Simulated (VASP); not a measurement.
These are LDA (Ceperley-Alder, Perdew-Zunger), VASP's LDA PAW potentials (set 64) (plane waves; VASP) values and carry that method's errors.

Input for VASP

File POSCAR:
```
InAs
1
    0.0000000000     2.9461825856     2.9461825856
    2.9461825856     0.0000000000     2.9461825856
    2.9461825856     2.9461825856     0.0000000000
In As
1 1
Direct
  0.0000000000   0.0000000000   0.0000000000
  0.2500000000   0.2500000000   0.2500000000
```

KPOINTS:
```
Automatic mesh
0
Gamma
11 11 11
0 0 0
```

INCAR:
```
ALGO = Normal
EDIFF = 1E-6
EDIFFG = -0.02
ENCUT = 500
IBRION = 2
ISIF = 3
ISMEAR = 1
LASPH = .True.
LCHARG = .False.
LMAXMIX = 4
LREAL = .False.
LWAVE = .False.
NELM = 100
NSW = 40
PREC = Accurate
PSTRESS = 50
SIGMA = 0.1
SYSTEM = InAs
```

POTCAR, in this order: In_d As (LDA.64 set). Program: vasp_std.

Unless said otherwise, spin-orbit coupling is left out, though it shifts the bands of the heavy elements here.

Task: What does the run give for the energy per atom (σ→0), pressure, band gap (on the k-mesh)?

Result: 
```json
{
 "energy per atom (σ→0)": "-4.488 eV/atom",
 "band gap (on the k-mesh)": "none (metal, semimetal or under 0.01 eV)",
 "pressure": "4.94 GPa"
}
```

File OSZICAR:
```
...
DAV:   7    -0.897863869195E+01    0.46848E-01   -0.16109E-01  2007   0.426E+00    0.681E-01
DAV:   8    -0.897516782656E+01    0.34709E-02   -0.15348E-02  1845   0.185E+00    0.311E-01
DAV:   9    -0.897496568748E+01    0.20214E-03   -0.10743E-03  1793   0.380E-01    0.167E-01
DAV:  10    -0.897498639910E+01   -0.20712E-04   -0.14515E-04  2262   0.226E-01    0.894E-02
DAV:  11    -0.897499096945E+01   -0.45703E-05   -0.60268E-05  2219   0.172E-01    0.810E-02
DAV:  12    -0.897498610040E+01    0.48690E-05   -0.11173E-05  1841   0.506E-02    0.109E-02
DAV:  13    -0.897498616308E+01   -0.62676E-07   -0.13428E-06  1297   0.778E-03
   1 F= -.73788557E+01 E0= -.73789114E+01  d E =-.737886E+01
```

The compound is InAs in the zinc blende structure. It was relaxed first under an external pressure of 5 GPa.
